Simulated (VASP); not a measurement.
Level of theory: modified Becke-Johnson potential (mBJ), VASP's PBE PAW potentials (set 64) (plane waves; VASP).

VASP input:

**POSCAR**
```
Ge6Si10
1
    0.0002398091     5.5631814873     5.5630536633
    5.5630535039     0.0002285486     5.5630650308
    5.5631373556     5.5632766934     0.0001445810
Ge Si
6 10
Direct
  0.0000181649   0.9998615425   0.0001555270
  0.0033309487   0.0033150956   0.4966850679
  0.9984615640   0.4983722886   0.0049963890
  0.1283417228   0.6218223175   0.6216512466
  0.6202118772   0.1267121403   0.6264433079
  0.4997899623   0.4999196826   0.0002463112
  0.1295407967   0.1234301481   0.1235649907
  0.1281236428   0.1279702701   0.6217978270
  0.1235663170   0.6234021843   0.1295614209
  0.9986363390   0.4984960496   0.4982370971
  0.4984209196   0.9985079843   0.0047719328
  0.6217947493   0.1219897655   0.1281766146
  0.4984686097   0.9985907156   0.4982723449
  0.6218274503   0.6279584898   0.1282226790
  0.5031010404   0.5031081401   0.4968777835
  0.6263658951   0.6265431856   0.6203394599
```

KPOINTS:
```
Automatic mesh
0
Gamma
4 4 4
0 0 0
```

**INCAR**
```
! general
SYSTEM   =  Ge6Si10
PREC     =  Accurate
ENCUT    =  400
LREAL    =  Auto
LASPH    =  .True.

! electronic loop
EDIFF    =  1E-6
NELM     =  200
ALGO     =  Normal
LMAXMIX  =  4
LMIXTAU  =  .True.

! smearing
ISMEAR   =  0
SIGMA    =  0.05

! functional
METAGGA  =  MBJ

! ions
ISIF     =  0

! output
LWAVE    =  .False.
LCHARG   =  .False.
```

POTCAR, in this order: Ge_d Si (PBE.64 set). Program: vasp_std. Read from the step before: WAVECAR.

The resulting files:

**OSZICAR**
```
       N       E                     dE             d eps       ncg     rms          rms(c)
DAV:   1     0.895160403119E+03    0.89516E+03   -0.18776E+01  6250   0.265E+01    0.630E+00
DAV:   2     0.895288840351E+03    0.12844E+00   -0.60842E+00  5588   0.976E+00    0.415E+00
DAV:   3     0.897274199447E+03    0.19854E+01   -0.65165E-01  5690   0.475E+00    0.262E+00
DAV:   4     0.900430292771E+03    0.31561E+01   -0.63575E-01  5374   0.504E+00    0.641E-01
DAV:   5     0.900923727572E+03    0.49343E+00   -0.39794E-01  5570   0.337E+00    0.312E-01
DAV:   6     0.901116344569E+03    0.19262E+00   -0.72837E-02  5702   0.152E+00    0.248E-01
DAV:   7     0.901239887516E+03    0.12354E+00   -0.12837E-02  5952   0.749E-01    0.199E-01
DAV:   8     0.901412428411E+03    0.17254E+00   -0.43060E-03  5580   0.705E-01    0.673E-02
DAV:   9     0.901458150293E+03    0.45722E-01   -0.41478E-03  6336   0.296E-01    0.331E-02
DAV:  10     0.901475005933E+03    0.16856E-01   -0.89731E-04  6226   0.168E-01    0.274E-02
DAV:  11     0.901509706231E+03    0.34700E-01   -0.16291E-04  7170   0.671E-02    0.699E-03
DAV:  12     0.901512280684E+03    0.25745E-02   -0.62170E-05  5870   0.443E-02    0.933E-03
DAV:  13     0.901531262115E+03    0.18981E-01   -0.98035E-06  5378   0.215E-02    0.448E-03
DAV:  14     0.901529199359E+03   -0.20628E-02   -0.73213E-06  5098   0.174E-02    0.137E-03
DAV:  15     0.901530607423E+03    0.14081E-02   -0.76205E-07  3322   0.590E-03    0.101E-03
DAV:  16     0.901530131153E+03   -0.47627E-03   -0.27923E-07  2990   0.597E-03    0.377E-04
DAV:  17     0.901530208748E+03    0.77594E-04   -0.16203E-07  2942   0.247E-03    0.258E-04
DAV:  18     0.901530187535E+03   -0.21213E-04   -0.67059E-08  2934   0.204E-03    0.309E-04
DAV:  19     0.901530113111E+03   -0.74424E-04   -0.11236E-08  2910   0.162E-03    0.245E-04
DAV:  20     0.901529951917E+03   -0.16119E-03   -0.94972E-09  2902   0.136E-03    0.845E-05
DAV:  21     0.901529990534E+03    0.38617E-04   -0.43516E-09  2886   0.759E-04    0.719E-05
DAV:  22     0.901529932947E+03   -0.57588E-04   -0.49157E-09  2884   0.777E-04    0.397E-05
DAV:  23     0.901529907493E+03   -0.25453E-04   -0.14882E-09  2848   0.364E-04    0.204E-05
DAV:  24     0.901529914596E+03    0.71029E-05   -0.78900E-10  2832   0.410E-04    0.167E-05
DAV:  25     0.901529916686E+03    0.20896E-05   -0.46021E-10  2826   0.233E-04    0.729E-06
DAV:  26     0.901529915219E+03   -0.14667E-05   -0.36877E-10  2826   0.138E-04    0.113E-05
DAV:  27     0.901529916609E+03    0.13898E-05   -0.16581E-10  2826   0.933E-05    0.621E-06
DAV:  28     0.901529915895E+03   -0.71392E-06   -0.75928E-11  2826   0.488E-05
   1 F= 0.90152992E+03 E0= 0.90152992E+03  d E =-.904449E-12
```

OUTCAR:
```
------------------------ aborting loop because EDIFF is reached ----------------------------------------
  volume of cell :      344.32
      direct lattice vectors                 reciprocal lattice vectors
     0.000239809  5.563181487  5.563053663    -0.089883832  0.089879245  0.089879953
     5.563053504  0.000228549  5.563065031     0.089881312 -0.089881397  0.089879588
     5.563137356  5.563276693  0.000144581     0.089878601  0.089876168 -0.089882108
 POSITION                                       TOTAL-FORCE (eV/Angst)
 -----------------------------------------------------------------------------------
      5.56315      0.00119      5.56240         0.002687      0.131597     -0.011699
      2.78157      2.78173      0.03704        -0.116590      0.001952      0.416215
      2.80051      5.58253      8.32697         0.160615      0.280000     -0.127944
      6.91759      4.17255      4.17330        -0.329878     -0.007307      0.132273
      4.19005      6.93546      4.15527         0.137817     -0.168028     -0.034088
      2.78257      2.78191      5.56144         0.132209      0.001733     -0.141161
      1.37409      1.40811      1.40731        -0.077317      0.352898      0.200411
      4.17108      4.17204      1.42476        -0.143253     -0.123293      0.406915
      4.18882      1.40835      4.15545         0.203455      0.226898     -0.320727
      5.54516      8.32754      8.32871        -0.347694     -0.216119     -0.052177
      5.58142      2.79958      8.32751         0.338868      0.204363     -0.323631
      1.39185      4.17227      4.13773         0.027475      0.003495     -0.535739
      8.32729      5.54533      8.32830        -0.211657     -0.344414     -0.182367
      4.20684      4.17282      6.95265         0.544949      0.128857     -0.022707
      5.56314      5.56323      5.59767        -0.005477     -0.134242      0.414082
      6.93668      6.93585      6.97010        -0.316209     -0.338391      0.182345
 -----------------------------------------------------------------------------------
    total drift:                                0.000027      0.022229      0.027534
  FREE ENERGIE OF THE ION-ELECTRON SYSTEM (eV)
  ---------------------------------------------------
  free  energy   TOTEN  =       901.5299158948 eV

  energy  without entropy=      901.5299158948  energy(sigma->0) =      901.52991589

     CMBJ =    1.0000

     CMBJA=   -0.0120

     CMBJB=    1.0230

     CMBJE=    0.5000

    CMBJ =    1.1650
```
(Selected blocks of OUTCAR.)

OUTCAR:
```
 val. band max:        4.9813680970   @ k =   0.0000   0.0000   0.0000

 cond. band min:       6.0508656752   @ k =   0.0000   0.0000   0.0000


 Fermi energy:         5.2050162388

 k-point     1 :       0.0000    0.0000    0.0000
  band No.  band energies     occupation
      1     -19.7329      2.00000
      2     -19.7052      2.00000
      3     -19.6839      2.00000
      4     -19.6282      2.00000
      5     -19.6269      2.00000
      6     -19.6220      2.00000
      7     -19.6209      2.00000
      8     -19.6189      2.00000
      9     -19.6112      2.00000
     10     -19.6086      2.00000
     11     -19.6073      2.00000
     12     -19.6062      2.00000
     13     -19.6052      2.00000
     14     -19.5950      2.00000
     15     -19.5892      2.00000
     16     -19.5788      2.00000
     17     -19.5740      2.00000
     18     -19.5725      2.00000
     19     -19.5668      2.00000
     20     -19.5610      2.00000
     21     -19.5589      2.00000
     22     -19.5579      2.00000
     23     -19.5421      2.00000
     24     -19.5229      2.00000
     25     -19.5169      2.00000
     26     -19.5105      2.00000
     27     -19.4971      2.00000
     28     -19.4872      2.00000
     29     -19.4833      2.00000
     30     -19.4513      2.00000
     31      -6.9909      2.00000
     32      -5.0095      2.00000
     33      -4.8815      2.00000
     34      -4.8249      2.00000
     35      -4.6609      2.00000
     36      -3.3245      2.00000
     37      -3.1550      2.00000
     38      -3.0828      2.00000
     39      -2.9528      2.00000
     40      -2.9362      2.00000
     41      -2.7975      2.00000
     42      -2.0645      2.00000
     43      -1.8930      2.00000
     44      -1.8321      2.00000
     45      -1.7098      2.00000
     46       2.0829      2.00000
     47       2.1064      2.00000
     48       2.1594      2.00000
     49       2.1791      2.00000
     50       2.2402      2.00000
     51       2.2477      2.00000
...
```

mBJ is a potential without an energy functional, so only the levels count.

The 16-atom cell models a Si–Ge alloy in the diamond structure and doubles the primitive cell along each vector. This folds X onto Γ, so both band edges at Γ don't mean that the alloy has a direct gap.

The cell's shape comes from a PBE relaxation.
